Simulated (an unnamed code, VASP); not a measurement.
# Mo2N in two plane-wave programs

Aim: how closely do two programs agree when they are given the same cell, functional and k mesh? The structure shown is the end of the unnamed-code relaxation below.

Program: the unnamed code. Level of theory: plane waves, with VASP 6.6.1 beside it; LDA. Results are calculated unless marked as measured.

## 1. The structure

The cell holds 3 atoms: 1 N and 2 Mo. Its edges and angles: a = 2.758 Å, b = 2.758 Å, c = 28.600 Å, α = 90.0°, β = 90.0°, γ = 120.0°. Vacuum lies along c.

## 2. The unnamed code: relaxation, LDA

The unnamed code runs on its default PAW (the set named soft_2) files.

This run makes the geometry at which the two programs are then compared.

The input, input.yaml:

```yaml
crystal:
  lattice:
    - [2.7587677785, 0.0, 0.0]
    - [-1.3793838892, 2.3891629793, 0.0]
    - [0.0, 0.0, 28.6]
  atoms:
    - { symbol: "N", position: [0.0, 0.0, 0.3496503497] }
    - { symbol: Mo, position: [0.3333333333, 0.6666666667, 0.3975544587] }
    - { symbol: Mo, position: [0.6666666667, 0.3333333333, 0.3017462406] }
  periodic: [true, true, false]
kpoints:
  mp_grid: { grid: [18, 18, 1] }
hamiltonian:
  xc: lda
scf:
  occupations: { method: methfessel_paxton, width: 0.15 }
output:
  forces: true
  stress: true
  eigenvalues: true
  write_density: true
  write_potential: true
  elf: true
  volumetric_format: npy
relax:
  adjacent_minimum: "off"
  f_tol: 0.001
  max_steps: 60
  cell: { stress_2d_tol: 0.002 }
```

Launch:

```
$ dft run input.yaml --threads 8 --pin off --max-ram 14336MiB --backend cpu --events-out ev --progress --plain --runs-dir out
```

Numbers of over 12 decimals in the logs are rounded to 6 here.

Output:

```text
Engine: dft, aarch64-unknown-linux-gnu
Pseudopotentials: kind: paw
Pseudopotential: N, paw, valence charge 5, recommended cutoff 420 eV (normal), N.paw
Pseudopotential: Mo, paw, valence charge 14, recommended cutoff 420 eV (normal), Mo.paw
Functional definition: SPW92
  exchange = slater_x
  correlation = pw_c
Crystal: 3 atoms, lattice volume = 188.507 Å³
Basis set: ecut = 420 eV, 3677 PW (Γ)
Bands: 21, of which v1, the nominal top of the filled ones, is band 17 counted from 1 (16 counted from 0)
Symmetry: 12 space group operations
Space group: P-3m1 (ITA 164), of the structure as read, at distance tolerance 5.7e-5 Å
k-points: 37 of 324
Non-local potential: N, projectors of the file, l = 0: 2, l = 1: 2, l = 2: 1
Non-local potential: Mo, projectors of the file, l = 0: 3, l = 1: 2, l = 2: 2, l = 3: 1
PAW form: soft (Blöchl's): semilocal exchange-correlation on the pseudo side does not see the compensation charge
PAW frozen core: N, regenerated for the run's functional, and the local potential with it (the file was generated under x = pbe(κ = 0.804, μ = 0.219515), c = pbe(β = 0.066725))
PAW frozen core: Mo, regenerated for the run's functional, and the local potential with it (the file was generated under x = pbe(κ = 0.804, μ = 0.219515), c = pbe(β = 0.066725))
PAW one-centre angular grid: N, 110 points (default); XC on 64 Gauss nodes
PAW one-centre angular grid: Mo, 590 points (default); XC on 64 Gauss nodes
Initial density: superposition of atomic densities (neutral atoms: chi_scale 0, normalization atom), corrected by the library's trained network
Initial wavefunctions: pseudopotential atomic-orbital guess
Functional: x = slater, c = lda
SCF iter   1: F=—  HF=-10057.593475 eV  |F-HF|=—  |Δ(HF+E_count)|=         —  Δρ=8.56e-3  dr2=1.57e-1  ethr=1.77e-3  ⟨swp⟩=12.5  Hψ=6288  notcnv=0
preconditioner: auto → LDOS  [metal: Δε(μ)=0.063 eV  Ē_g=6.818 eV  σ=0.150 eV  W_gap=0.35  n_scr=18 (ndim 8)  ℏωp=11.2 eV  f_vac=0.745  D(μ)=2.61/eV (n_scr^D=14)  β→1.0]
SCF iter   2: F=—  HF=-10057.570657 eV  |F-HF|=—  |Δ(HF+E_count)|=   2.28e-2  S|Δr|=    0.00e0  Δρ=4.23e-3  dr2=2.23e-2  ethr=4.76e-4  ⟨swp⟩=3.3  Hψ=2024  notcnv=0  defer=1
SCF iter   3: F=—  HF=-10057.564412 eV  |F-HF|=—  |Δ(HF+E_count)|=   6.24e-3  S|Δr|=    0.00e0  Δρ=6.72e-4  dr2=1.11e-3  ethr=6.76e-5  ⟨swp⟩=3.6  Hψ=1751  notcnv=0  defer=1
SCF iter   4: F=—  HF=-10057.564255 eV  |F-HF|=—  |Δ(HF+E_count)|=   1.57e-4  S|Δr|=    0.00e0  Δρ=2.17e-4  dr2=3.41e-4  ethr=3.36e-6  ⟨swp⟩=3.2  Hψ=1728  notcnv=0  defer=1
SCF iter   5: F=—  HF=-10057.564200 eV  |F-HF|=—  |Δ(HF+E_count)|=   5.53e-5  S|Δr|=    0.00e0  Δρ=5.95e-5  dr2=1.29e-5  ethr=1.03e-6  ⟨swp⟩=4.0  Hψ=1682  notcnv=0  defer=1
SCF iter   6: F=—  HF=-10057.564354 eV  |F-HF|=—  |Δ(HF+E_count)|=   1.54e-4  S|Δr|=    0.00e0  Δρ=1.71e-5  dr2=1.32e-6  ethr=3.92e-8  ⟨swp⟩=4.1  Hψ=1916  notcnv=0  defer=1
iter 7 did not close the SCF: its close was put off until two iterations running show no level that it waits for move by more than its bar (scf_convergence_deferred on its scf_iter line)
SCF iter   7: F=-10057.564354 eV  HF=-10057.564354 eV  |F-HF|=1.11e-8  |Δ(HF+E_count)|=   3.55e-7  S|Δr|=    0.00e0  Δρ=5.19e-6  dr2=5.05e-8  ethr=3.03e-10  ⟨swp⟩=20.8  Hψ=10635  notcnv=0
iter 8 did not close the SCF: its close was put off until two iterations running show no level that it waits for move by more than its bar (scf_convergence_deferred on its scf_iter line)
SCF iter   8: F=-10057.564354 eV  HF=-10057.564354 eV  |F-HF|=1.71e-9  |Δ(HF+E_count)|=   1.23e-8  S|Δr|=    0.00e0  Δρ=8.91e-7  dr2=1.15e-9  ethr=1.53e-10  ⟨swp⟩=12.8  Hψ=7668  notcnv=0
SCF iter   9: F=-10057.564354 eV  HF=-10057.564354 eV  |F-HF|=1.27e-11  |Δ(HF+E_count)|=   1.90e-9  S|Δr|=    0.00e0  Δρ=1.52e-7  dr2=4.99e-11  ethr=3.47e-12  ⟨swp⟩=10.7  Hψ=6271  notcnv=0
SCF 1 converged in 9 iterations: F = -10057.564354 eV  dr2 = 4.99e-11
  greatest PAW one-centre occupation: 0.999 electrons in one spin orbital (limit 2), on the Mo atom at site 2 (counted from 0), in its partial waves of l = 0
relax step   1: F+E_penalty+E_count = -10057.56435433 eV  Δ(F+E_penalty+E_count) = +0.000e0 eV  max|allowed force component| = 2.214e-3 eV/Å  Δτ_max = 0.0000 Å  P = -0.035 N/m  Ω = 188.507 Å³  fix = [c, alpha, beta]  reactions: c -0.000 N/m  (9 SCF iters, dr2 threshold 1.00e-7 eV, accepted)
[...]
relax step   4: F+E_penalty+E_count = -10057.56440980 eV  Δ(F+E_penalty+E_count) = -3.245e-6 eV  max|allowed force component| = 4.298e-5 eV/Å  Δτ_max = 0.0002 Å  P = -0.000 N/m  Ω = 188.381 Å³  energy of the carried Pulay correction = +4.803e-5 eV  fix = [c, alpha, beta]  reactions: c -0.000 N/m  (5 SCF iters, dr2 threshold 1.37e-10 eV, accepted)
[...]
relax step   5: F+E_penalty+E_count = -10057.56436969 eV  Δ(F+E_penalty+E_count) = +4.011e-5 eV  max|allowed force component| = 4.503e-5 eV/Å  Δτ_max = 0.0000 Å  P = -0.001 N/m  Ω = 188.381 Å³  fix = [c, alpha, beta]  reactions: c -0.000 N/m  stress off target by 1.46e-3 N/m on what of the cell is left free  SCF on the basis re-selected at this cell (its energy is not comparable with the rows above)  (7 SCF iters)
basis re-selected at this cell: Δ(F+E_penalty+E_count) = +4.011e-5 eV, ΔP = -0.001 N/m vs the last step (what re-selecting the basis moved, of the pressure what is left beyond the Pulay correction that the steps carried, after the strain that the cell walked since its last selection, with what the two solves' SCF thresholds leave and, on support functions, any second-order correction that the steps lacked; it is no m [...]
WARN: The output density's exchange-correlation potential varies sharply where the density is thin. Do not read a vacuum level from v_tot or v_xc, or from such a field of the output density. On a cell that repeats whose density bears no net charge and no dipole along the vacuum's axis use v_es (v_loc + v_h of the components); under efield.dipole_correction with no amplitude use v_es + v_field, which holds any externa [...]
SCF converged after 7 iterations
Stability not checked: this state was not tested for a lower state beside it, because cold or Methfessel-Paxton smearing, or corrected tetrahedra, fill the levels in a way that the test cannot read (fill_not_monotonic; see scf.lower_state_search)
Free energy (F): -10057.564370 eV
Harris-Foulkes:  -10057.564370 eV  (|F-HF|=3.27e-11)
Internal energy: -10057.563687 eV  (E = F + TS)
E sigma→0 (E₀):  -10057.564199 eV
Entropy (-TS):   -0.000683 eV (-0.228 meV/atom)
Fermi energy:    -5.365987 eV
--- Per-component energies (eV) ---
  E_band       = -938.853276
  E_kinetic    = 1016.621304
  E_local      = -85568.261072  (includes V_loc(G=0)·N_el)
  E_nonlocal   = 343.849755
  E_hartree    = 42058.080214
  E_xc         = -423.255293
  E_vxc        = -531.957312  (∫ρ·V_xc dr)
  E_paw        = -6297.282829  (= ΣΔE_a)
  E_vpaw       = -315.266590  (= ΣTr[D̂ρ^β])
  E_aug_tail   = 0.000189  (compensation charges beyond the density's cutoff)
  E_ewald      = 38811.658368
  E_core_change = 1.025676  (= ΣΔE_core)
  E_smearing   = -0.000683  (= −TS)
  E_closure    = 0.000000  (closes the sum)
  Σ components = -10057.564370   (vs F -10057.564370, Δ=0.00e0)
--- Forces (eV/Å), atoms counted from 1 ---
  atom   1  N      0.00000000    -0.00000000     0.00000000
  atom   2  Mo    -0.00000000     0.00000000    -0.00004503
  atom   3  Mo     0.00000000    -0.00000000     0.00004503
  max |Σ_I F_I| component: 9.25e-18 eV/Å
--- 2D stress c σ (N/m, compression-positive) ---
       -0.001465      -0.000000       0.000000
       -0.000000      -0.001465       0.000000
        0.000000       0.000000      -0.000000
  P = ½ c Tr σ = -0.0015 N/m
--- Band table (eV; the first three rows and the last of 37) ---
  k-point 0: bands = [... 13 lower, -6.6899, -6.6899, -6.4671, -6.3907, -5.7839, -4.9249, -4.9249, -4.4290]
  k-point 1: bands = [... 13 lower, -6.9818, -6.5822, -6.4102, -6.3947, -5.8468, -5.0400, -5.0208, -4.3020]
  k-point 2: bands = [... 13 lower, -7.4760, -6.6667, -6.3309, -6.2639, -5.7642, -5.1148, -5.1144, -4.1088]
  k-point 36: bands = [... 13 lower, -7.0109, -7.0109, -6.7173, -4.5832, -4.5832, -3.4480, -3.4480, -2.3339]
--- Relaxed structure (4 steps of the walk, 4 accepted, 1 SCFs on fresh bases) ---
  F+E_penalty+E_count = -10057.56436969 eV   max|allowed force component| = 4.503e-5 eV/Å   (the final SCF, on the basis selected at the relaxed cell)
  cell:  # Å, volume = 188.3810 Å³
    - [2.757847, -2.8857823780696094e-11, 0]
    - [-1.378924, 2.388366, 0]
    - [0, 0, 28.6]
  atoms:
    - { symbol: N, position: [0, 0, 0.349650] }
    - { symbol: Mo, position: [0.333333, 0.666667, 0.397596] }
    - { symbol: Mo, position: [0.666667, 0.333333, 0.301705] }
```

Wall time 7.5 s (8 threads of Arm Neoverse V2, shared host).

## 3. VASP: single point, LDA, pair 1

The same cell, functional (in two slightly different forms), mesh and smearing now go to VASP, with its own data sets.

Lines of VASP's logs that name or quote its potential files are left out.

The input, INCAR:

```
SYSTEM = Mo2N
PREC = Accurate
ENCUT = 520
EDIFF = 1E-06
NELM = 120
ISMEAR = 1
SIGMA = 0.15
LREAL = .FALSE.
ALGO = Normal
GGA = PW92
NBANDS = 22
LASPH = .TRUE.
LORBIT = 11
LWAVE = .FALSE.
LCHARG = .FALSE.
ISIF = 2
LDIPOL = .TRUE.
IDIPOL = 3
DIPOL = 0.5 0.5 0.35
LVHAR = .TRUE.
GGA_COMPAT = .FALSE.
NELMDL = -8
KPAR = 2
```

The input, POSCAR:

```
Mo2N
1.0
    2.7578474350      0.0000000000      0.0000000000
   -1.3789237175      2.3883659385      0.0000000000
    0.0000000000      0.0000000000     28.6000000000
N Mo
1 2
Direct
    0.0000000000      0.0000000000      0.3496503497
    0.3333333333      0.6666666667      0.3975955888
    0.6666666667      0.3333333333      0.3017051106
```

The input, KPOINTS:

```
Automatic mesh
0
Gamma
18 18 1
0 0 0
```

Potentials, in the order of the species: N and Mo_sv (LDA family, release 64).

Launch:

```
$ mpirun -np 2 vasp_std
```

Output:

```text
[banner, memory and clock lines left out]
running    2 mpi-ranks, on    1 nodes
 distrk:  each k-point on    1 cores,    2 groups
 distr:  one band on    1 cores,    1 groups

 POSCAR found type information on POSCAR N Mo
 POSCAR found :  2 types and       3 ions
|                                                                             |
|               ----> ADVICE to this user running VASP <----                  |
|                                                                             |
|     You enforced a specific xc type in the INCAR file but a different       |
|     [... a line on the potential file left out ...]
|     I HOPE YOU KNOW WHAT YOU ARE DOING!                                     |
|                                                                             |

 LDA part: xc-table for (Slater(with rela. corr.)+PW92), standard interpolation
 POSCAR, INCAR and KPOINTS ok, starting setup
 FFT: planning ... GRIDC
 FFT: planning ... GRID_SOFT
 FFT: planning ... GRID
 WAVECAR not read
 entering main loop
       N       E                     dE             d eps       ncg     rms          rms(c)
DAV:   1     0.302340177449E+03    0.30234E+03   -0.18861E+04  2212   0.121E+03
DAV:   2    -0.162685792741E+02   -0.31861E+03   -0.30709E+03  2026   0.355E+02
DAV:   3    -0.347029304815E+02   -0.18434E+02   -0.17779E+02  2056   0.768E+01
DAV:   4    -0.352507263511E+02   -0.54780E+00   -0.54138E+00  1940   0.117E+01
DAV:   5    -0.352685576697E+02   -0.17831E-01   -0.17795E-01  2078   0.186E+00
DAV:   6    -0.352693671229E+02   -0.80945E-03   -0.80939E-03  2068   0.291E-01
DAV:   7    -0.352693744258E+02   -0.73029E-05   -0.73026E-05  2084   0.326E-02
DAV:   8    -0.352693746246E+02   -0.19884E-06   -0.19861E-06  1536   0.441E-03    0.330E+01
DAV:   9    -0.319025896935E+02    0.33668E+01   -0.21448E+01  1808   0.327E+01    0.854E+00
DAV:  10    -0.315373796371E+02    0.36521E+00   -0.37535E+00  1806   0.132E+01    0.807E+00
DAV:  11    -0.313759802874E+02    0.16140E+00   -0.77754E-01  1938   0.670E+00    0.913E-01
DAV:  12    -0.313722721233E+02    0.37082E-02   -0.37193E-02  1826   0.170E+00    0.415E-01
DAV:  13    -0.313714323220E+02    0.83980E-03   -0.24382E-03  2072   0.363E-01    0.955E-02
DAV:  14    -0.313715020674E+02   -0.69745E-04   -0.38227E-04  1956   0.149E-01    0.420E-02
[...]
DAV:  18    -0.313721227102E+02   -0.61501E-04   -0.66094E-06  1642   0.895E-03    0.336E-03
DAV:  19    -0.313722269200E+02   -0.10421E-03   -0.10008E-05  1382   0.817E-03    0.384E-03
DAV:  20    -0.313722505523E+02   -0.23632E-04   -0.19949E-06  1258   0.563E-03    0.143E-03
DAV:  21    -0.313722647738E+02   -0.14222E-04   -0.61443E-07  1112   0.404E-03    0.546E-04
DAV:  22    -0.313722758004E+02   -0.11027E-04   -0.63014E-07  1108   0.149E-03    0.919E-04
DAV:  23    -0.313722807022E+02   -0.49018E-05   -0.16473E-07  1086   0.105E-03    0.162E-04
DAV:  24    -0.313722831615E+02   -0.24592E-05   -0.84147E-08  1040   0.545E-04    0.243E-04
DAV:  25    -0.313722838787E+02   -0.71726E-06   -0.25177E-08   946   0.381E-04
   1 F= -.31372284E+02 E0= -.31372076E+02  d E =-.623917E-03
```

Hardware: 2 MPI ranks of Intel Xeon 6975P-C (Granite Rapids), shared host.

OUTCAR, selected parts (step 3):

```text
ion  position               nearest neighbor table
   1  0.000  0.000  0.350-   2 2.10   3 2.10   3 2.10   2 2.10   3 2.10   2 2.10
   2  0.333  0.667  0.398-   1 2.10   1 2.10   1 2.10   3 3.17   3 3.17   3 3.17
   3  0.667  0.333  0.302-   1 2.10   1 2.10   1 2.10   2 3.17   2 3.17   2 3.17

  LATTYP: Found a hexagonal cell.
 ALAT       =     2.7578474350
 C/A-ratio  =    10.3704068750

 Subroutine GETGRP returns: Found 12 space group operations
 (whereof  6 operations were pure point group operations)

The static configuration has the point symmetry C_3v.
 The point group associated with its full space group is D_3d.

 Found     37 irreducible k-points:

   k-points           NKPTS =     37   k-points in BZ     NKDIM =     37   number of bands    NBANDS=     22

   dimension x,y,z NGX =    24 NGY =   24 NGZ =  216
   dimension x,y,z NGXF=    48 NGYF=   48 NGZF=  432

   ENCUT  =  520.0 eV  38.22 Ry    6.18 a.u.   5.13  5.13 53.18*2*pi/ulx,y,z

   NELECT =      33.0000    total number of electrons

 k-points in reciprocal lattice and weights: Automatic mesh
   0.00000000  0.00000000  0.00000000       0.003
   0.05555556  0.00000000  0.00000000       0.019
   0.11111111  0.00000000  0.00000000       0.019
   0.16666667 -0.00000000  0.00000000       0.019
   0.22222222  0.00000000  0.00000000       0.019
   0.27777778  0.00000000  0.00000000       0.019
   0.33333333 -0.00000000  0.00000000       0.019
   0.38888889 -0.00000000  0.00000000       0.019
   0.44444444  0.00000000  0.00000000       0.019
[...]
0.33333333  0.27777778  0.00000000       0.037
   0.33333333  0.33333333  0.00000000       0.006

 dipolmoment           0.000000      0.000000      0.000000 electrons x Angstroem

 average (electrostatic) potential at core
       1 -72.1902       2 -83.9920       3 -83.9920

 E-fermi :  -1.8517

 k-point     1 :       0.0000    0.0000    0.0000
  band No.  band energies     occupation
    ...
     14      -3.1780      2.00000
     15      -3.1780      2.00000
     16      -2.9440      2.00000
     17      -2.8745      2.00000
     18      -2.2578      2.00087
     19      -1.4078     -0.00023
     20      -1.4078     -0.00023
     21      -0.9185     -0.00000
     22      -0.9185     -0.00000

 k-point     2 :       0.0556    0.0000    0.0000
  band No.  band energies     occupation
    ...
     14      -3.4704      2.00000
     15      -3.0703      2.00000
     16      -2.8882      2.00000
     17      -2.8736      2.00000
     18      -2.3289      2.00007
     19      -1.5230     -0.00821
     20      -1.5054     -0.00521
     21      -0.7897     -0.00000
     22      -0.4882     -0.00000

 k-point     3 :       0.1111    0.0000    0.0000
  band No.  band energies     occupation
    ...
     14      -3.9645      2.00000
     15      -3.1473      2.00000
     16      -2.8103      2.00000
     17      -2.7519      2.00000
     18      -2.2501      2.00112
     19      -1.6009     -0.03959
     20      -1.5962     -0.03682
     21      -0.5949     -0.00000
     22       0.2558     -0.00000

  Total        0.2458402      0.2458402      0.1457415      0.0000000      0.0000000     -0.0000000
  in kB        2.0908670      2.0908670      1.2395292      0.0000000      0.0000000     -0.0000000
  external PRESSURE =       1.8070878 kB  Pullay stress =       0.0000000 kB

  energy-cutoff  :      520.00
  volume of cell :      188.38
      direct lattice vectors                 reciprocal lattice vectors
     2.757847435  0.000000000  0.000000000     0.362601639  0.209348154  0.000000000
    -1.378923717  2.388365938  0.000000000     0.000000000  0.418696308  0.000000000
     0.000000000  0.000000000 28.600000000     0.000000000  0.000000000  0.034965035

 POSITION                                       TOTAL-FORCE (eV/Angst)
 -----------------------------------------------------------------------------------
      0.00000      0.00000     10.00000         0.000000      0.000000      0.000000
     -0.00000      1.59224     11.37123        -0.000000      0.000000      0.065579
      1.37892      0.79612      8.62877         0.000000     -0.000000     -0.065579
 -----------------------------------------------------------------------------------
    total drift:                                0.000000     -0.000000      0.000045

  FREE ENERGIE OF THE ION-ELECTRON SYSTEM (eV)
  ---------------------------------------------------
  free  energy   TOTEN  =       -31.3722838787 eV

  energy  without entropy=      -31.3716599614  energy(sigma->0) =      -31.37207591

 vacuum level on the upper side and lower side of the slab         3.508         3.508

 total charge
# of ion       s       p       d       tot
------------------------------------------
    1        1.243   2.496   0.000   3.739
    2        2.328   6.213   3.992  12.532
    3        2.328   6.213   3.992  12.532
--------------------------------------------------
tot          5.898  14.922   7.984  28.804

[... 3 further parts left out ...]
```

This run has no spin polarisation, so a moment on Mo, if there is one, isn't seen. Its electron count is odd, so without a moment it is a metal by construction.

(Continued in part 2 of 2.)

[Lines on the potential files, build, host, timing and source positions are cut from VASP's logs without a mark.]

[Logs are printed without paths, hosts, clocks, repeated set-up lines and the standing remarks that a program may print on its own settings, such as how far it seeks lower states.]

[Hosts, paths, dates, database ids (printed as entryN), source tags and the programs' standing remarks are cut or masked in the printed files.]

[VASP runs that did not converge can be left out without a line of their own.]
